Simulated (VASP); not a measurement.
Output of a VASP run:

**OSZICAR**
```
       N       E                     dE             d eps       ncg     rms          rms(c)
DAV:   1     0.729864950366E+02    0.72986E+02   -0.75212E+03  9440   0.137E+03
DAV:   2    -0.120881288722E+02   -0.85075E+02   -0.82224E+02 10141   0.320E+02
DAV:   3    -0.135711972234E+02   -0.14831E+01   -0.14711E+01 10792   0.422E+01
DAV:   4    -0.135791480103E+02   -0.79508E-02   -0.79502E-02 10164   0.336E+00
DAV:   5    -0.135792132718E+02   -0.65262E-04   -0.65262E-04 10502   0.307E-01    0.201E+01
DAV:   6    -0.130775906735E+02    0.50162E+00   -0.59915E-01 10061   0.103E+01    0.791E+00
DAV:   7    -0.129450202679E+02    0.13257E+00   -0.31777E-01 10529   0.703E+00    0.693E-01
DAV:   8    -0.129405539074E+02    0.44664E-02   -0.36443E-03  9710   0.888E-01    0.897E-02
DAV:   9    -0.129405482931E+02    0.56143E-05   -0.10642E-04 10910   0.132E-01    0.518E-02
DAV:  10    -0.129405447146E+02    0.35784E-05   -0.12924E-05 10175   0.524E-02    0.120E-02
DAV:  11    -0.129405454003E+02   -0.68567E-06   -0.26414E-07 10051   0.598E-03    0.148E-03
DAV:  12    -0.129405451782E+02    0.22215E-06   -0.99627E-09  5182   0.114E-03    0.200E-04
DAV:  13    -0.129405451502E+02    0.27966E-07   -0.83330E-10  4984   0.394E-04
   1 F= -.12940545E+02 E0= -.12940580E+02  d E =0.103505E-03
```

OUTCAR:
```
------------------------ aborting loop because EDIFF is reached ----------------------------------------
  FORCE on cell =-STRESS in cart. coord.  units (eV):
  Direction    XX          YY          ZZ          XY          YZ          ZX
  --------------------------------------------------------------------------------------
  Total       -0.0159264      0.0555216     -0.0159264      0.0000000     -0.0000000     -0.4308748
  in kB       -1.5767460      5.4967642     -1.5767460      0.0000000     -0.0000000    -42.6576100
  external PRESSURE =       0.7810907 kB  Pullay stress =       0.0000000 kB
  volume of cell :       16.18
      direct lattice vectors                 reciprocal lattice vectors
    -1.569653777  1.593557134  1.569653777    -0.004707511  0.313763460  0.313834073
     1.617460491 -1.593557134  1.617460491     0.309126562  0.000000000  0.309126562
     1.569653777  1.593557134 -1.569653777     0.313834073  0.313763460 -0.004707511
 POSITION                                       TOTAL-FORCE (eV/Angst)
 -----------------------------------------------------------------------------------
      0.00000      0.00000      0.00000         0.000000      0.000000      0.000000
 -----------------------------------------------------------------------------------
    total drift:                                0.000000     -0.000000      0.000000
  FREE ENERGIE OF THE ION-ELECTRON SYSTEM (eV)
  ---------------------------------------------------
  free  energy   TOTEN  =       -12.9405451502 eV

  energy  without entropy=      -12.9406486554  energy(sigma->0) =      -12.94057965
```
(Selected blocks of OUTCAR.)

### POSCAR
```
W
1
   -1.5696537765     1.5935571335     1.5696537765
    1.6174604905    -1.5935571335     1.6174604905
    1.5696537765     1.5935571335    -1.5696537765
W
1
Direct
  0.0000000000   0.0000000000   0.0000000000
```

Write an INCAR and KPOINTS that could have produced this output.

This is not unique; one that fits is the input of the run itself, PBE GGA, plane waves, VASP's PBE PAW potentials (set 64).

### INCAR
```
SYSTEM = W
PREC = Accurate; ENCUT = 480; LREAL = F
LASPH = T
EDIFF = 1E-7; NELM = 100; ALGO = Normal
LMAXMIX = 6
ISMEAR = 1; SIGMA = 0.1
GGA = PE
ISIF = 2
LWAVE = F; LCHARG = F
```

KPOINTS:
```
Automatic
0
gamma
  14 14 14
0 0 0
```

POTCAR, in this order: W_sv (PBE.64 set). Program: vasp_std.

The compound is W in the bcc structure. This cell was strained or had an atom moved on purpose.
